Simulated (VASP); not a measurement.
Output of a VASP run:

File OSZICAR:
```
...
DAV:   2    -0.349798866356E+02    0.11227E-01   -0.35706E-02  2186   0.154E+00    0.568E-01
DAV:   3    -0.349726256480E+02    0.72610E-02   -0.64197E-03  2101   0.794E-01    0.122E-01
DAV:   4    -0.349726485808E+02   -0.22933E-04   -0.13525E-03  1733   0.251E-01    0.615E-02
DAV:   5    -0.349726564099E+02   -0.78291E-05   -0.90587E-05  1932   0.607E-02    0.346E-02
DAV:   6    -0.349726573899E+02   -0.98005E-06   -0.62553E-06  1961   0.269E-02
   3 F= -.34972657E+02 E0= -.34972657E+02  d E =-.353327E-02
       N       E                     dE             d eps       ncg     rms          rms(c)
DAV:   1    -0.349733354977E+02   -0.67909E-03   -0.37099E-02  1608   0.103E+00    0.178E-01
DAV:   2    -0.349729477690E+02    0.38773E-03   -0.12232E-03  2197   0.294E-01    0.106E-01
DAV:   3    -0.349726963294E+02    0.25144E-03   -0.21698E-04  2075   0.160E-01    0.225E-02
DAV:   4    -0.349726983458E+02   -0.20165E-05   -0.55986E-05  1739   0.495E-02    0.115E-02
DAV:   5    -0.349726985422E+02   -0.19638E-06   -0.33645E-06  1620   0.126E-02
   4 F= -.34972699E+02 E0= -.34972699E+02  d E =-.357442E-02
       N       E                     dE             d eps       ncg     rms          rms(c)
DAV:   1    -0.349862110534E+02   -0.13513E-01   -0.38981E-01  1813   0.535E+00    0.880E-01
DAV:   2    -0.349755889322E+02    0.10622E-01   -0.53130E-02  1880   0.257E+00    0.351E-01
DAV:   3    -0.349738023355E+02    0.17866E-02   -0.41558E-03  2288   0.518E-01    0.209E-01
DAV:   4    -0.349731443285E+02    0.65801E-03   -0.14474E-03  2036   0.343E-01    0.578E-02
DAV:   5    -0.349731224185E+02    0.21910E-04   -0.45476E-04  1654   0.183E-01    0.321E-02
DAV:   6    -0.349731182073E+02    0.42112E-05   -0.35387E-05  1999   0.309E-02    0.292E-02
DAV:   7    -0.349731157849E+02    0.24223E-05   -0.94098E-06  1788   0.360E-02    0.127E-02
DAV:   8    -0.349731142823E+02    0.15026E-05   -0.11025E-05  1853   0.159E-02    0.592E-03
DAV:   9    -0.349731142359E+02    0.46419E-07   -0.82255E-07   891   0.971E-03
   5 F= -.34973114E+02 E0= -.34973114E+02  d E =-.415694E-03
       N       E                     dE             d eps       ncg     rms          rms(c)
DAV:   1    -0.349743150559E+02   -0.12008E-02   -0.33340E-02  1810   0.155E+00    0.258E-01
DAV:   2    -0.349733998087E+02    0.91525E-03   -0.45337E-03  1784   0.769E-01    0.103E-01
DAV:   3    -0.349732544630E+02    0.14535E-03   -0.38365E-04  2330   0.157E-01    0.605E-02
DAV:   4    -0.349732031908E+02    0.51272E-04   -0.12402E-04  2055   0.102E-01    0.166E-02
DAV:   5    -0.349732018370E+02    0.13537E-05   -0.39819E-05  1670   0.549E-02    0.948E-03
DAV:   6    -0.349732019359E+02   -0.98926E-07   -0.29166E-06  1344   0.916E-03
   6 F= -.34973202E+02 E0= -.34973202E+02  d E =-.503394E-03
       N       E                     dE             d eps       ncg     rms          rms(c)
DAV:   1    -0.349753832571E+02   -0.21814E-02   -0.10112E-01  1883   0.221E+00    0.357E-01
DAV:   2    -0.349738896047E+02    0.14937E-02   -0.11520E-02  2056   0.106E+00    0.181E-01
DAV:   3    -0.349735972765E+02    0.29233E-03   -0.80062E-04  2234   0.228E-01    0.105E-01
DAV:   4    -0.349734652325E+02    0.13204E-03   -0.28107E-04  2217   0.120E-01    0.255E-02
DAV:   5    -0.349734661491E+02   -0.91657E-06   -0.75628E-05  1723   0.642E-02    0.158E-02
DAV:   6    -0.349734660392E+02    0.10986E-06   -0.45605E-06  1644   0.185E-02
   7 F= -.34973466E+02 E0= -.34973466E+02  d E =-.264103E-03
```

**OUTCAR**
```
------------------------ aborting loop because EDIFF is reached ----------------------------------------
  FORCE on cell =-STRESS in cart. coord.  units (eV):
  Direction    XX          YY          ZZ          XY          YZ          ZX
  --------------------------------------------------------------------------------------
  Total        0.0220186      0.0220186      0.0124293      0.0000000      0.0000000     -0.0000000
  in kB        0.2111547      0.2111547      0.1191945      0.0000000      0.0000000     -0.0000000
  external PRESSURE =       0.1805013 kB  Pullay stress =       0.0000000 kB
  volume of cell :      167.07
      direct lattice vectors                 reciprocal lattice vectors
    -2.824251868  2.824251868  5.236400512     0.000000000  0.177038035  0.095485439
     2.824251868 -2.824251868  5.236400512     0.177038035  0.000000000  0.095485439
     2.824251868  2.824251868 -5.236400512     0.177038035  0.177038035  0.000000000
 POSITION                                       TOTAL-FORCE (eV/Angst)
 -----------------------------------------------------------------------------------
      0.00000      0.00000      5.23640        -0.000000     -0.000000      0.000000
      2.82425      0.00000      2.61820        -0.000000     -0.000000      0.000000
      0.00000      0.00000     -0.00000        -0.000000     -0.000000     -0.000000
      0.00000      2.82425      2.61820        -0.000000     -0.000000      0.000000
      1.23175      1.41213      6.54550         0.000385     -0.000000      0.000000
      1.41213     -1.23175      3.92730        -0.000000     -0.000385      0.000000
      1.59250      1.41213      1.30910        -0.000385      0.000000      0.000000
      1.41213      4.05600     -1.30910        -0.000000      0.000385      0.000000
 -----------------------------------------------------------------------------------
    total drift:                               -0.000002     -0.000002      0.000001
  FREE ENERGIE OF THE ION-ELECTRON SYSTEM (eV)
  ---------------------------------------------------
  free  energy   TOTEN  =       -34.9734660392 eV

  energy  without entropy=      -34.9734660392  energy(sigma->0) =      -34.97346604

 reached required accuracy - stopping structural energy minimisation
```
(Selected blocks of OUTCAR.)

File POSCAR:
```
AgGaS2
1
   -2.8435767040     2.8435767040     5.1599289770
    2.8435767040    -2.8435767040     5.1599289770
    2.8435767040     2.8435767040    -5.1599289770
Ga Ag S
2 2 4
Direct
  0.5000000000   0.5000000000   1.0000000000
  0.2500000000   0.7500000000   0.5000000000
  0.0000000000   1.0000000000   1.0000000000
  0.7500000000   0.2500000000   0.5000000000
  0.8750000000   0.8432409109   0.4682409109
  0.1567590891   0.6250000000   0.0317590891
  0.3750000000   0.4067590891   0.5317590891
  0.5932409109   0.1250000000   0.9682409109
```

Problem. Write an INCAR and KPOINTS that could have produced this output.

Solution. Several could match; the one computed here: the input of the run itself, PBEsol GGA, plane waves, VASP's PBE PAW potentials (set 64).

INCAR:
```
SYSTEM  =  AgGaS2
PREC  =  Accurate; ENCUT  =  400; LREAL  =  .FALSE.
LASPH  =  .TRUE.
EDIFF  =  1E-6; NELM  =  100; ALGO  =  Normal
LMAXMIX  =  4
ISMEAR  =  0; SIGMA  =  0.05
GGA  =  PS
IBRION  =  2; NSW  =  60; ISIF  =  3
EDIFFG  =  -0.02
LWAVE  =  .FALSE.; LCHARG  =  .FALSE.
```

KPOINTS:
```
Automatic mesh
0
Gamma
5 5 5
0 0 0
```

POTCAR, in this order: Ga_d Ag S (PBE.64 set). Program: vasp_std.

The compound is AgGaS2 in the chalcopyrite structure. This run relaxes it. Symmetry was kept, so distortions that lower it aren't found. The start is the result of an earlier pass.
